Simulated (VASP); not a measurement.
Calculation: PBE GGA, VASP's PBE PAW potentials (set 64) (plane waves; VASP 6.6.1).

VASP ran on this input.

### INCAR
```
ALGO = Normal
EDIFF = 1E-6
ENCUT = 400
GGA = PE
ISIF = 2
ISMEAR = 0
LASPH = .TRUE.
LCHARG = .FALSE.
LMAXMIX = 4
LREAL = .FALSE.
LWAVE = .FALSE.
NBANDS = 12
NELM = 100
PREC = Accurate
SIGMA = 0.05
SYSTEM = PbS
```

POSCAR:
```
PbS
1
    0.0000000000     3.0294000000     3.0294000000
    3.0294000000     0.0000000000     3.0294000000
    3.0294000000     3.0294000000     0.0000000000
Pb S
1 1
Direct
  0.0000000000   0.0000000000   0.0000000000
  0.5000000000   0.5000000000   0.5000000000
```

**KPOINTS**
```
Automatic mesh
0
Gamma
7 7 7
0 0 0
```

POTCAR, in this order: Pb_d S (PBE.64 set). Program: vasp_std.

Output of the run:

OSZICAR:
```
       N       E                     dE             d eps       ncg     rms          rms(c)
DAV:   1     0.155916731651E+03    0.15592E+03   -0.85816E+03   484   0.143E+03
DAV:   2     0.651996394844E+01   -0.14940E+03   -0.14699E+03   508   0.376E+02
DAV:   3    -0.881122915044E+01   -0.15331E+02   -0.15307E+02   624   0.126E+02
DAV:   4    -0.928663526961E+01   -0.47541E+00   -0.47526E+00   564   0.250E+01
DAV:   5    -0.930696255233E+01   -0.20327E-01   -0.20324E-01   704   0.452E+00    0.421E+00
DAV:   6    -0.875734558251E+01    0.54962E+00   -0.21789E+00   600   0.114E+01    0.309E+00
DAV:   7    -0.876194993756E+01   -0.46044E-02   -0.20348E-01   604   0.275E+00    0.176E+00
DAV:   8    -0.876570991396E+01   -0.37600E-02   -0.22917E-02   596   0.202E+00    0.234E-01
DAV:   9    -0.876512271120E+01    0.58720E-03   -0.53560E-03   652   0.688E-01    0.126E-01
DAV:  10    -0.876539712349E+01   -0.27441E-03   -0.64050E-04   512   0.234E-01    0.577E-02
DAV:  11    -0.876538017370E+01    0.16950E-04   -0.15027E-04   720   0.162E-01    0.113E-02
DAV:  12    -0.876538104046E+01   -0.86675E-06   -0.66519E-06   548   0.285E-02
   1 F= -.87653810E+01 E0= -.87653810E+01  d E =-.149210E-10
```

**OUTCAR**
```
------------------------ aborting loop because EDIFF is reached ----------------------------------------
  FORCE on cell =-STRESS in cart. coord.  units (eV):
  Direction    XX          YY          ZZ          XY          YZ          ZX
  --------------------------------------------------------------------------------------
  Total       -0.4645439     -0.4645439     -0.4645439     -0.0000000      0.0000000      0.0000000
  in kB      -13.3855879    -13.3855879    -13.3855879     -0.0000000      0.0000000      0.0000000
  external PRESSURE =     -13.3855879 kB  Pullay stress =       0.0000000 kB
  volume of cell :       55.60
      direct lattice vectors                 reciprocal lattice vectors
     0.000000000  3.029400000  3.029400000    -0.165049185  0.165049185  0.165049185
     3.029400000  0.000000000  3.029400000     0.165049185 -0.165049185  0.165049185
     3.029400000  3.029400000  0.000000000     0.165049185  0.165049185 -0.165049185
  FREE ENERGIE OF THE ION-ELECTRON SYSTEM (eV)
  ---------------------------------------------------
  free  energy   TOTEN  =        -8.7653810405 eV

  energy  without entropy=       -8.7653810404  energy(sigma->0) =       -8.76538104
```
(Selected blocks of OUTCAR.)

### OUTCAR
```
 val. band max:        4.7532108643   @ k =   0.4286   0.0000   0.0000

 cond. band min:       5.7965425425   @ k =   0.4286   0.0000   0.0000


 Fermi energy:         4.9629837360

 k-point     1 :       0.0000    0.0000    0.0000
  band No.  band energies     occupation
      1     -11.7253      2.00000
      2     -11.7253      2.00000
      3     -11.7253      2.00000
      4     -11.7075      2.00000
      5     -11.7075      2.00000
      6      -8.0353      2.00000
      7      -1.1399      2.00000
      8       3.1446      2.00000
      9       3.1446      2.00000
     10       3.1446      2.00000
     11      10.0325      0.00000
     12      10.0325      0.00000

 k-point     2 :       0.1429    0.0000    0.0000
  band No.  band energies     occupation
      1     -11.7244      2.00000
      2     -11.7221      2.00000
      3     -11.7221      2.00000
      4     -11.7083      2.00000
      5     -11.7083      2.00000
      6      -7.8797      2.00000
      7      -1.5976      2.00000
      8       3.1925      2.00000
      9       3.1925      2.00000
     10       3.4723      2.00000
     11       8.6971      0.00000
     12       9.2001      0.00000

 k-point     3 :       0.2857    0.0000    0.0000
  band No.  band energies     occupation
      1     -11.7264      2.00000
      2     -11.7264      2.00000
      3     -11.7228      2.00000
      4     -11.6986      2.00000
      5     -11.6986      2.00000
      6      -7.4660      2.00000
      7      -2.5579      2.00000
      8       3.3248      2.00000
      9       3.3248      2.00000
     10       4.1120      2.00000
     11       6.9969      0.00000
     12       7.9758      0.00000

 k-point     4 :       0.4286    0.0000    0.0000
  band No.  band energies     occupation
      1     -11.7332      2.00000
      2     -11.7332      2.00000
      3     -11.7217      2.00000
      4     -11.6874      2.00000
      5     -11.6874      2.00000
      6      -7.0245      2.00000
...
```

Unless said otherwise, spin-orbit coupling is left out, though it shifts the bands of the heavy elements here.

The compound is PbS in the rock salt structure. The cell was not relaxed at this level. The band edges printed are only those on the mesh: a Gamma-centred 7 7 7 mesh misses the L point (0.5, 0, 0), where PbS has its direct gap, so the gap read from this output is much too large. The run is one of a series of settings (NBANDS = 12 against the base run), some of them coarse on purpose.
